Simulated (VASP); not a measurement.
# CaInH (Pmmm) in VASP: single point with PBE

Aim: the single point of CaInH with PBE.

Program: VASP 6.6.1. These are calculated values, not measurements. Logs are shortened: lines on timing, memory, paths and dates and some standing lists are left out, and cuts for length are marked.

## Step 1: The cell of the first run

Symmetry: Pmmm, No. 47, orthorhombic system. Conventional cell: a = 3.694 Å, b = 3.730 Å, c = 3.844 Å, α = 90.00°, β = 90.00°, γ = 90.00°. Ca (site symmetry mmm) is surrounded by 4 In at 2.62 Å. Around In (site symmetry mmm) lie 2 H at 1.92 Å. H (site symmetry mmm) has 2 In at 1.92 Å as nearest neighbours.

The cell was built by a generator and needn't be a form met in nature.

## Step 2: Single point, PBE (species swapped into the TmCoC type (Pmmm, No. 47))

INCAR reads:

```
  ALGO = Fast
  EDIFF = 1E-6
  ENCUT = 520
  GGA = PE
  ISIF = 2
  ISMEAR = 0
  LASPH = True
  LCHARG = True
  LELF = True
  LREAL = False
  LVHAR = True
  LWAVE = False
  NBANDS = 19
  NELM = 100
  PREC = Accurate
  SIGMA = 0.1
```

KPOINTS reads:

```
k-points
0
Gamma
  6 6 4
```

POSCAR reads:

```
CaInH
1.0
    3.6940223400      0.0000000000      0.0000000000
    0.0000000000      3.7295247200      0.0000000000
    0.0000000000      0.0000000000      3.8444629400
Ca In H
1 1 1
Direct
    0.0000000000      0.0000000000      0.0000000000
    0.5000000000      0.5000000000      0.0000000000
    0.5000000000      0.5000000000      0.5000000000
```

Potentials or basis: VASP PAW PBE potentials, release 64 (Ca_sv, In_d, H).

The run is started by

```
$ cat potpaw_PBE.64/Ca_sv/POTCAR potpaw_PBE.64/In_d/POTCAR potpaw_PBE.64/H/POTCAR > POTCAR
$ mpirun -np 1 vasp_std > vasp.out
```

OUTCAR:

```text
EDIFF = 1E-6
   ENCUT = 520
   GGA = PE
   ISIF = 2
   ISMEAR = 0
   LASPH = True
   LREAL = False
   NELM = 100
   PREC = Accurate

 ion  position               nearest neighbor table
   1  0.000  0.000  0.000-   2 2.62   2 2.62   2 2.62   2 2.62
   2  0.500  0.500  0.000-   3 1.92   3 1.92   1 2.62   1 2.62   1 2.62   1 2.62
   3  0.500  0.500  0.500-   2 1.92   2 1.92

  LATTYP: Found a simple orthorhombic cell.
 ALAT       =     3.6940223400
 B/A-ratio  =     1.0096107648
 C/A-ratio  =     1.0407254169

  Lattice vectors:

 A1 = (   3.6940223400,   0.0000000000,   0.0000000000)
 A2 = (   0.0000000000,   3.7295247200,   0.0000000000)
 A3 = (   0.0000000000,   0.0000000000,   3.8444629400)

Analysis of symmetry for initial positions (statically):
=====================================================================
 Subroutine PRICEL returns:
 Original cell was already a primitive cell.

 Routine SETGRP: Setting up the symmetry group for a
 simple orthorhombic supercell.

 Subroutine GETGRP returns: Found  8 space group operations
 (whereof  8 operations were pure point group operations)
 out of a pool of  8 trial point group operations.

The static configuration has the point symmetry D_2h.

Analysis of symmetry for dynamics (positions and initial velocities):
=====================================================================
 Subroutine PRICEL returns:
 Original cell was already a primitive cell.

 Routine SETGRP: Setting up the symmetry group for a
 simple orthorhombic supercell.

 Subroutine GETGRP returns: Found  8 space group operations
 (whereof  8 operations were pure point group operations)
 out of a pool of  8 trial point group operations.

The dynamic configuration has the point symmetry D_2h.

 Subroutine INISYM returns: Found  8 space group operations
 (whereof  8 operations are pure point group operations),
 and found     1 'primitive' translations

----------------------------------------------------------------------------------------

                                     Primitive cell

  volume of cell :      52.9650

  direct lattice vectors                    reciprocal lattice vectors
     3.694022340  0.000000000  0.000000000     0.270707621  0.000000000  0.000000000
     0.000000000  3.729524720  0.000000000     0.000000000  0.268130680  0.000000000
     0.000000000  0.000000000  3.844462940     0.000000000  0.000000000  0.260114356

  length of vectors
     3.694022340  3.729524720  3.844462940     0.270707621  0.268130680  0.260114356

  position of ions in fractional coordinates (direct lattice)
     0.000000000  0.000000000  0.000000000
     0.500000000  0.500000000  0.000000000
     0.500000000  0.500000000  0.500000000

  ion indices of the primitive-cell ions
   primitive index   ion index
                 1           1
                 2           2
                 3           3

----------------------------------------------------------------------------------------

 KPOINTS: k-points

Automatic generation of k-mesh.
 Grid dimensions read from file:
 generate k-points for:    6    6    4

 Generating k-lattice:

  Cartesian coordinates                     Fractional coordinates (reciprocal lattice)
     0.045117937  0.000000000  0.000000000     0.166666667  0.000000000  0.000000000
     0.000000000  0.044688447  0.000000000     0.000000000  0.166666667  0.000000000
     0.000000000  0.000000000  0.065028589     0.000000000  0.000000000  0.250000000

  Length of vectors
     0.045117937  0.044688447  0.065028589

  Shift w.r.t. Gamma in fractional coordinates (k-lattice)
     0.000000000  0.000000000  0.000000000

 Subroutine IBZKPT returns following result:
 ===========================================

 Found     48 irreducible k-points:

 Following reciprocal coordinates:
            Coordinates               Weight
  0.000000  0.000000  0.000000      1.000000
  0.166667  0.000000  0.000000      2.000000
  0.333333  0.000000  0.000000      2.000000
  0.500000  0.000000  0.000000      1.000000
  0.000000  0.166667  0.000000      2.000000
  0.166667  0.166667  0.000000      4.000000
[... 16 lines left out ...]
  0.333333  0.166667  0.250000      8.000000
  0.500000  0.166667  0.250000      4.000000
 [... further k-points ...]
   k-points           NKPTS =     48   k-points in BZ     NKDIM =     48   number of bands    NBANDS=     19
   number of dos      NEDOS =    301   number of ions     NIONS =      3
   total plane-waves  NPLWV =  23520
   dimension x,y,z NGX =    28 NGY =   28 NGZ =   30
   dimension x,y,z NGXF=    56 NGYF=   56 NGZF=   60
   ions per type =               1   1   1
   NGX,Y,Z   is equivalent  to a cutoff of  12.60, 12.48, 12.97 a.u.
   NGXF,Y,Z  is equivalent  to a cutoff of  25.20, 24.96, 25.95 a.u.
 SYSTEM =  unknown system
   PREC   = accura    normal or accurate (medium, high low for compatibility)
   ISTART =      0    job   : 0-new  1-cont  2-samecut
   ICHARG =      2    charge: 1-file 2-atom 10-const
   ISPIN  =      1    spin polarized calculation?
   LNONCOLLINEAR =      F non collinear calculations
   LSORBIT =      F    spin-orbit coupling
   LASPH  =      T    aspherical Exc in radial PAW
   ENCUT  =  520.0 eV  38.22 Ry    6.18 a.u.   6.87  6.93  7.15*2*pi/ulx,y,z
   NELM   =    100;   NELMIN=  2; NELMDL= -5     # of ELM steps
   EDIFF  = 0.1E-05   stopping-criterion for ELM
   LREAL  =      F    real-space projection
   EDIFFG = 0.1E-04   stopping-criterion for IOM
   NSW    =      0    number of steps for IOM
   IBRION =     -1    ionic relax: 0-MD 1-quasi-New 2-CG
   NFREE  =      0    steps in history (QN), initial steepest desc. (CG)
   ISIF   =      2    stress and relaxation
   ISYM   =      2    0-nonsym 1-usesym 2-fastsym
   POTIM  = 0.5000    time-step for ionic-motion
   TEBEG  =    0.0;   TEEND  =   0.0 temperature during run
   PSTRESS=    0.0 pullay stress
   NELECT =      24.0000    total number of electrons
   NUPDOWN=      -1.0000    fix difference up-down
   EMIN   =  10.00;   EMAX   =-10.00  energy-range for DOS
   EFERMI =   0.00;   METHOD = LEGACY
   ISMEAR =     0;   SIGMA  =   0.10  broadening in eV -4-tet -1-fermi 0-gaus
   EFERMI_NEDOS =   21; number of points for ismear=-14 and -15
   IALGO  =     68    algorithm
   IMIX   =      4    mixing-type and parameters
     AMIX     =   0.40;   BMIX     =  1.00
     AMIX_MAG =   1.60;   BMIX_MAG =  1.00
  volume/ion in A,a.u.               =      17.65       119.14
  Fermi-wavevector in a.u.,A,eV,Ry     =   1.257426  2.376190 21.512437  1.581120
  Thomas-Fermi vector in A             =   2.391085
   LORBIT       =      0    0 simple, 1 ext, 2 COOP (PROOUT), +10 PAW based schemes
   GGA     = PE    functional components
   LHFCALC =     F    Hartree Fock is set to
   AEXX    =    0.0000 exact exchange contribution
   IVDW    =     0    specifies the selected vdW correction
   LEPSILON=     F    determine dielectric tensor
   LRPA    =     F    only Hartree local field effects (RPA)
 non-spin polarized calculation
 RMM-DIIS sequential band-by-band and
 Gauss-broadening in eV      SIGMA  =   0.10
  energy-cutoff  :      520.00
  volume of cell :       52.96
 maximum number of plane-waves:      1446
 NGX is ok and might be reduce to    28
   NGX = 13   NGY = 13   NGZ = 15

 number of electron      24.0000005 magnetization

 Free energy of the ion-electron system (eV)
  ---------------------------------------------------
  ext. energy  EPLUGINS =         0.00000000
  ---------------------------------------------------
  free energy    TOTEN  =        -4.46394451 eV

  energy without entropy =       -4.44744450  energy(sigma->0) =       -4.45569450

 E-fermi :   6.3084     XC(G=0):  -9.7630

 val. band max:        6.3077530286   @ k =   0.1667   0.0000   0.2500
 cond. band min:       6.3123191712   @ k =   0.1667   0.0000   0.0000
 fundamental gap:      0.0045661426
 Fermi energy:         6.3083987470

 k-point     1 :       0.0000    0.0000    0.0000
  band No.  band energies     occupation
      1     -34.9472      2.00000
      2     -16.1006      2.00000
      3     -16.0462      2.00000
      4     -16.0274      2.00000
      5      -9.1569      2.00000
      6      -9.1156      2.00000
[... 11 lines left out ...]
     18      10.2759      0.00000
     19      10.3136      0.00000

 k-point     2 :       0.1667    0.0000    0.0000
  band No.  band energies     occupation
      1     -34.9428      2.00000
      2     -16.1001      2.00000
      3     -16.0986      2.00000
      4     -16.0707      2.00000
      5      -9.1313      2.00000
      6      -9.0389      2.00000
[... 11 lines left out ...]
     18      10.8691      0.00000
     19      11.7549      0.00000

 k-point     3 :       0.3333    0.0000    0.0000
  band No.  band energies     occupation
      1     -34.9340      2.00000
      2     -16.2408      2.00000
      3     -16.1187      2.00000
      4     -16.0945      2.00000
      5      -9.0834      2.00000
      6      -8.9311      2.00000
[... 11 lines left out ...]
     18      12.1772      0.00000
     19      13.6161      0.00000

 k-point     4 :       0.5000    0.0000    0.0000
  band No.  band energies     occupation
      1     -34.9295      2.00000
      2     -16.3091      2.00000
      3     -16.1423      2.00000
      4     -16.0925      2.00000
      5      -9.0610      2.00000
      6      -8.8815      2.00000
[... 11 lines left out ...]
     18      12.8759      0.00000
     19      13.5157      0.00000

 k-point     5 :       0.0000    0.1667    0.0000
  band No.  band energies     occupation
      1     -34.9431      2.00000
      2     -16.1154      2.00000
      3     -16.0990      2.00000
      4     -16.0516      2.00000
      5      -9.1319      2.00000
      6      -9.0397      2.00000
[... 11 lines left out ...]
     18      10.8492      0.00000
     19      11.8170      0.00000

 k-point     6 :       0.1667    0.1667    0.0000
  band No.  band energies     occupation
      1     -34.9393      2.00000
      2     -16.1544      2.00000
      3     -16.0959      2.00000
      4     -16.0816      2.00000
      5      -9.1377      2.00000
      6      -8.9900      2.00000
[... 11 lines left out ...]
     18      11.4719      0.00000
     19      12.5278      0.00000

 k-point     7 :       0.3333    0.1667    0.0000
  band No.  band energies     occupation
      1     -34.9318      2.00000
      2     -16.2388      2.00000
      3     -16.1338      2.00000
      4     -16.0899      2.00000
      5      -9.1018      2.00000
      6      -8.9054      2.00000
[... 11 lines left out ...]
     18      12.3519      0.00000
     19      13.0415      0.00000

 k-point     8 :       0.5000    0.1667    0.0000
  band No.  band energies     occupation
      1     -34.9279      2.00000
      2     -16.2823      2.00000
      3     -16.1576      2.00000
      4     -16.0869      2.00000
      5      -9.0723      2.00000
      6      -8.8769      2.00000
[... 256 lines left out ...]
 k-point    20 :       0.5000    0.0000    0.2500
  band No.  band energies     occupation
      1     -34.9264      2.00000
      2     -16.3015      2.00000
      3     -16.1403      2.00000
      4     -16.1380      2.00000
      5      -8.9084      2.00000
      6      -8.8783      2.00000
[... 11 lines left out ...]
     18      12.3062      0.00000
     19      14.0622      0.00000

 k-point    21 :       0.0000    0.1667    0.2500
  band No.  band energies     occupation
      1     -34.9399      2.00000
      2     -16.1493      2.00000
      3     -16.1100      2.00000
      4     -16.0473      2.00000
      5      -9.0383      2.00000
      6      -9.0307      2.00000
[... 11 lines left out ...]
     18      12.0073      0.00000
     19      12.4714      0.00000

 k-point    22 :       0.1667    0.1667    0.2500
  band No.  band energies     occupation
      1     -34.9362      2.00000
      2     -16.1501      2.00000
      3     -16.1443      2.00000
      4     -16.0766      2.00000
      5      -9.0485      2.00000
      6      -8.9870      2.00000
[... 11 lines left out ...]
     18      11.2873      0.00000
     19      13.4736      0.00000

 k-point    23 :       0.3333    0.1667    0.2500
  band No.  band energies     occupation
      1     -34.9286      2.00000
      2     -16.2323      2.00000
      3     -16.1378      2.00000
      4     -16.1287      2.00000
      5      -8.9883      2.00000
      6      -8.9007      2.00000
[... 11 lines left out ...]
     18      12.5239      0.00000
     19      13.5706      0.00000

 k-point    24 :       0.5000    0.1667    0.2500
  band No.  band energies     occupation
      1     -34.9248      2.00000
      2     -16.2749      2.00000
      3     -16.1529      2.00000
      4     -16.1339      2.00000
      5      -8.9223      2.00000
      6      -8.8756      2.00000
[... 11 lines left out ...]
     18      12.8263      0.00000
     19      13.6069      0.00000

 [... further k-points ...]

------------------------ aborting loop because EDIFF is reached ----------------------------------------

  FORCE on cell =-STRESS in cart. coord.  units (eV):
  Direction    XX          YY          ZZ          XY          YZ          ZX
  --------------------------------------------------------------------------------------
  -------------------------------------------------------------------------------------
  Total       14.3070329     14.9313969      2.0914341      0.0000000      0.0000000      0.0000000
  in kB      432.7842732    451.6711331     63.2653745      0.0000000      0.0000000      0.0000000
  external PRESSURE =     315.9069269 kB  Pullay stress =       0.0000000 kB

 VOLUME and BASIS-vectors are now :
 -----------------------------------------------------------------------------
  energy-cutoff  :      520.00
  volume of cell :       52.96
      direct lattice vectors                 reciprocal lattice vectors
     3.694022340  0.000000000  0.000000000     0.270707621  0.000000000  0.000000000
     0.000000000  3.729524720  0.000000000     0.000000000  0.268130680  0.000000000
     0.000000000  0.000000000  3.844462940     0.000000000  0.000000000  0.260114356

 POSITION                                       TOTAL-FORCE (eV/Angst)
 -----------------------------------------------------------------------------------
      0.00000      0.00000      0.00000         0.000000      0.000000      0.000000
      1.84701      1.86476      0.00000         0.000000      0.000000      0.000000
      1.84701      1.86476      1.92223         0.000000      0.000000      0.000000
 -----------------------------------------------------------------------------------
    total drift:                                0.000000      0.000000     -0.000000

  FREE ENERGIE OF THE ION-ELECTRON SYSTEM (eV)
  ---------------------------------------------------
  free  energy   TOTEN  =        -4.4639445095 eV

  energy  without entropy=       -4.4474444984  energy(sigma->0) =       -4.45569450
```

Run time: 31 s. Hardware: 1 thread of Intel Xeon 6975P-C (Granite Rapids), shared host; peak memory 0.19 GiB.

Results:

- Free energy: -4.4639 eV
- Pressure: 31.6 GPa
- Band gap on the k mesh: none (metal or under the smearing width)

Levels at points of the mesh, in eV from the Fermi level:
| k point | band 10 | band 11 | band 12 | band 13 | band 14 | band 15 |
| --- | --- | --- | --- | --- | --- | --- |
| (0.00, 0.00, 0.00) | -9.40 | -0.30 | 0.63 | 1.66 | 1.87 | 2.92 |
| (0.50, 0.00, 0.00) | -7.64 | -3.82 | 0.04 | 0.76 | 0.84 | 2.14 |
| (0.00, 0.50, 0.00) | -7.69 | -3.80 | 0.15 | 0.72 | 0.83 | 2.10 |
| (0.50, 0.50, 0.00) | -7.63 | -1.50 | -1.43 | 0.94 | 1.34 | 2.80 |
| (0.00, 0.00, 0.50) | -6.90 | -6.75 | 1.08 | 2.69 | 2.78 | 3.41 |
| (0.50, 0.00, 0.50) | -6.35 | -4.48 | -2.55 | 0.47 | 0.84 | 2.20 |
| (0.00, 0.50, 0.50) | -6.38 | -4.55 | -2.51 | 0.58 | 0.80 | 2.25 |
| (0.50, 0.50, 0.50) | -5.59 | -4.92 | 0.10 | 0.20 | 0.24 | 0.26 |

Caveat: the k mesh is coarse (spacing up to 0.41 Å⁻¹), so the values aren't converged; the pressure on the cell as given is tens of GPa.
